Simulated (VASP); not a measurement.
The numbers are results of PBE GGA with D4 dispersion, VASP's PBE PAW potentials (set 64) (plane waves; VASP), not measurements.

A VASP calculation is set up with these files.

**INCAR**
```
LWAVE  =  .False.
NSW  =  60
IVDW  =  13
EDIFFG  =  -0.01   # ionic stop
ENCUT  =  520   # plane-wave cut-off (eV)
ISMEAR  =  1   # Methfessel-Paxton
LASPH  =  .True.
LMAXMIX  =  4
IBRION  =  2   # conjugate gradients
SYSTEM  =  Sn
LREAL  =  .False.   # projection in real space or not
ALGO  =  Normal
LCHARG  =  .False.
EDIFF  =  1E-6   # SCF stop (eV)
NELM  =  100
ISIF  =  3   # ions, shape and volume
GGA  =  PE   # PBE
PREC  =  Accurate
SIGMA  =  0.1
```

KPOINTS:
```
Automatic mesh
0
Gamma
9 9 9
0 0 0
```

File POSCAR:
```
Sn
1
    0.0000000000     3.2836320838     3.2836320838
    3.2836320838     0.0000000000     3.2836320838
    3.2836320838     3.2836320838     0.0000000000
Sn
2
Direct
  0.0000000000   0.0000000000   0.0000000000
  0.2500000000   0.2500000000   0.2500000000
```

POTCAR, in this order: Sn_d (PBE.64 set). Program: vasp_std.

The run wrote:

### OUTCAR
```
 ion  position               nearest neighbor table
   1  0.000  0.000  0.000-   2 2.84   2 2.84   2 2.84   2 2.84
   2  0.250  0.250  0.250-   1 2.84   1 2.84   1 2.84   1 2.84
  LATTYP: Found a face centered cubic cell.
 ALAT       =     6.5672641676
 Subroutine PRICEL returns:
 Original cell was already a primitive cell.
 Subroutine GETGRP returns: Found 48 space group operations
The static configuration has the point symmetry T_d .
 The point group associated with its full space group is O_h .
The dynamic configuration has the point symmetry T_d .
 Subroutine INISYM returns: Found 48 space group operations
 Subroutine IBZKPT returns following result:
 Found     35 irreducible k-points:

 Following reciprocal coordinates:
            Coordinates               Weight
  0.000000  0.000000  0.000000      1.000000
  0.111111  0.000000  0.000000      8.000000
  0.222222  0.000000  0.000000      8.000000
  0.333333  0.000000  0.000000      8.000000
  0.444444  0.000000  0.000000      8.000000
  0.111111  0.111111  0.000000      6.000000
  0.222222  0.111111  0.000000     24.000000
  0.333333  0.111111  0.000000     24.000000
...
```

OSZICAR:
```
       N       E                     dE             d eps       ncg     rms          rms(c)
DAV:   1     0.205998452473E+03    0.20600E+03   -0.14962E+04  1260   0.219E+03
DAV:   2     0.114676718017E+02   -0.19453E+03   -0.19227E+03  1260   0.438E+02
DAV:   3    -0.709293231831E+01   -0.18561E+02   -0.18425E+02  1422   0.145E+02
DAV:   4    -0.770377840095E+01   -0.61085E+00   -0.61016E+00  1432   0.284E+01
DAV:   5    -0.772721832989E+01   -0.23440E-01   -0.23439E-01  1698   0.518E+00    0.309E+00
DAV:   6    -0.769029373192E+01    0.36925E-01   -0.29157E-02  1488   0.239E+00    0.181E+00
DAV:   7    -0.767243853037E+01    0.17855E-01   -0.48278E-02  1364   0.251E+00    0.168E-01
DAV:   8    -0.767414691816E+01   -0.17084E-02   -0.50476E-03  1372   0.907E-01    0.601E-02
DAV:   9    -0.767459265160E+01   -0.44573E-03   -0.64184E-04  1536   0.160E-01    0.171E-02
DAV:  10    -0.767460536809E+01   -0.12716E-04   -0.37629E-05  1474   0.617E-02    0.579E-03
DAV:  11    -0.767460997503E+01   -0.46069E-05   -0.88819E-06  1032   0.181E-02    0.161E-03
DAV:  12    -0.767461015064E+01   -0.17561E-06   -0.23534E-07   840   0.616E-03
   1 F= -.83267726E+01 E0= -.83267505E+01  d E =-.832677E+01
       N       E                     dE             d eps       ncg     rms          rms(c)
DAV:   1    -0.767607929607E+01   -0.14693E-02   -0.87861E-02  1390   0.513E+00    0.336E-01
DAV:   2    -0.767286582903E+01    0.32135E-02   -0.57121E-03  1590   0.132E+00    0.151E-01
DAV:   3    -0.767212906672E+01    0.73676E-03   -0.22812E-03  1632   0.795E-01    0.219E-02
DAV:   4    -0.767210382220E+01    0.25245E-04   -0.94720E-05  1396   0.128E-01    0.556E-03
DAV:   5    -0.767210351767E+01    0.30453E-06   -0.42170E-06  1284   0.249E-02
   2 F= -.83268472E+01 E0= -.83268450E+01  d E =-.746006E-04
       N       E                     dE             d eps       ncg     rms          rms(c)
DAV:   1    -0.767296283234E+01   -0.85901E-03   -0.50684E-03  1390   0.124E+00    0.801E-02
DAV:   2    -0.767278293322E+01    0.17990E-03   -0.32867E-04  1600   0.317E-01    0.359E-02
DAV:   3    -0.767273935395E+01    0.43579E-04   -0.13214E-04  1628   0.192E-01    0.517E-03
DAV:   4    -0.767273434751E+01    0.50064E-05   -0.52837E-06  1276   0.302E-02    0.139E-03
DAV:   5    -0.767273367023E+01    0.67728E-06   -0.24632E-07   630   0.687E-03
   3 F= -.83268510E+01 E0= -.83268440E+01  d E =-.784157E-04
```

File OUTCAR:
```
------------------------ aborting loop because EDIFF is reached ----------------------------------------
  Edisp (eV):   -0.65412
  FORCE on cell =-STRESS in cart. coord.  units (eV):
  Direction    XX          YY          ZZ          XY          YZ          ZX
  --------------------------------------------------------------------------------------
  Total      -0.01075    -0.01075    -0.01075     0.00000     0.00000     0.00000
  in kB      -0.24389    -0.24389    -0.24389     0.00000     0.00000     0.00000
  external pressure =       -0.24 kB  Pullay stress =        0.00 kB
  volume of cell :       70.62
      direct lattice vectors                 reciprocal lattice vectors
    -0.000000000  3.280640176  3.280640176    -0.152409278  0.152409278  0.152409278
     3.280640176  0.000000000  3.280640176     0.152409278 -0.152409278  0.152409278
     3.280640176  3.280640176 -0.000000000     0.152409278  0.152409278 -0.152409278
 POSITION                                       TOTAL-FORCE (eV/Angst)
 -----------------------------------------------------------------------------------
      0.00000      0.00000      0.00000         0.000000      0.000000      0.000000
      1.64032      1.64032      1.64032        -0.000000     -0.000000     -0.000000
 -----------------------------------------------------------------------------------
    total drift:                                0.000000      0.000000      0.000000
  FREE ENERGIE OF THE ION-ELECTRON SYSTEM (eV)
  ---------------------------------------------------
  free  energy   TOTEN  =        -8.3268509913 eV

  energy  without entropy=       -8.3268299284  energy(sigma->0) =       -8.32684397

 reached required accuracy - stopping structural energy minimisation
```
(Selected blocks of OUTCAR.)

CONTCAR:
```
Sn
   1.00000000000000
    -0.0000000000000000    3.2806401762710147    3.2806401762710147
     3.2806401762710147    0.0000000000000000    3.2806401762710147
     3.2806401762710147    3.2806401762710147   -0.0000000000000000
  Sn
     2
Direct
     0.0000000000000000    0.0000000000000000    0.0000000000000000
     0.2500000000000000    0.2500000000000000    0.2500000000000000
```

### OUTCAR
```
 val. band max:        5.1638674163   @ k =   0.1111   0.0000   0.0000

 cond. band min:       5.2494241031   @ k =   0.4444   0.0000   0.0000


 Fermi energy:         5.2305472242

 k-point     1 :       0.0000    0.0000    0.0000
  band No.  band energies     occupation
      1     -16.3225      2.00000
      2     -16.3225      2.00000
      3     -16.3225      2.00000
      4     -16.2674      2.00000
      5     -16.2674      2.00000
      6     -15.9844      2.00000
      7     -15.9844      2.00000
      8     -15.9844      2.00000
      9     -15.9787      2.00000
     10     -15.9787      2.00000
     11      -5.0885      2.00000
     12       4.4351      2.00000
     13       5.3856     -0.05071
     14       5.3856     -0.05071
     15       5.3856     -0.05071
     16       7.4551      0.00000
     17       7.4551      0.00000
     18       7.4551      0.00000

 k-point     2 :       0.1111    0.0000    0.0000
  band No.  band energies     occupation
      1     -16.3306      2.00000
      2     -16.3306      2.00000
      3     -16.3197      2.00000
      4     -16.2560      2.00000
      5     -16.2560      2.00000
      6     -16.0031      2.00000
      7     -16.0031      2.00000
      8     -15.9878      2.00000
      9     -15.9619      2.00000
     10     -15.9619      2.00000
     11      -4.9731      2.00000
     12       3.2666      2.00000
     13       5.1639      1.89549
     14       5.1639      1.89549
     15       5.8011     -0.00000
     16       7.7426      0.00000
     17       7.7426      0.00000
     18       7.9538      0.00000

 k-point     3 :       0.2222    0.0000    0.0000
  band No.  band energies     occupation
      1     -16.3432      2.00000
      2     -16.3432      2.00000
      3     -16.3125      2.00000
      4     -16.2359      2.00000
      5     -16.2359      2.00000
      6     -16.0223      2.00000
      7     -16.0223      2.00000
      8     -15.9967      2.00000
      9     -15.9473      2.00000
...
```

Unless said otherwise, spin-orbit coupling is left out, though it shifts the bands of the heavy elements here. The valence and conduction band edges printed above don't mean a gap: with 28 electrons, bands 14 and 15 are the highest valence and lowest conduction band, and they touch at Γ (5.3856 eV), so the crystal is gapless in this run.

The compound is Sn in the diamond structure, grey tin, stable below 13 °C. This run relaxes it. Symmetry was kept, so distortions that lower it aren't found. The start is the result of an earlier pass.
